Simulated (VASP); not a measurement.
The cell holds one MgSe (rock salt) (110) slab, with vacuum along c, ions free to move until forces fall under 0.03 eV/Å, no reconstruction beyond this cell, dipole correction on. Ionisation potential and electron affinity count from the cell's own band edges, surface states included.

```
MgSe
1.0
    3.89196     0.00000     0.00000
    0.00000     5.50406     0.00000
    0.00000     0.00000    26.79694
Mg Se
6 6
Cartesian
  0.00000   0.00000   8.85962
  1.94598   2.75203  10.20213
  0.00000   0.00000  12.60789
  1.94598   2.75203  14.18905
  0.00000   0.00000  16.59481
  1.94598   2.75203  17.93731
  1.94598   0.00000  10.53812
  0.00000   2.75203   8.41725
  1.94598   0.00000  14.43219
  0.00000   2.75203  12.36475
  1.94598   0.00000  18.37969
  0.00000   2.75203  16.25881
```

The numbers are results of PBE GGA, VASP's PBE PAW potentials (set 64) (plane waves; VASP 6.6.1), not measurements. Settings: 400 eV cut-off, 5×4×1 Γ-centred mesh, Gaussian smearing of 0.050 eV, potentials Mg Se.

```json
{
  "surface_energy": "0.69 J/m²",
  "ionisation_potential": "5.02 eV",
  "electron_affinity": "3.84 eV",
  "band gap (on the k-mesh)": "1.18 eV"
}
```

The cell is a thin slab with vacuum, built from MgSe (rock salt): (110) face.
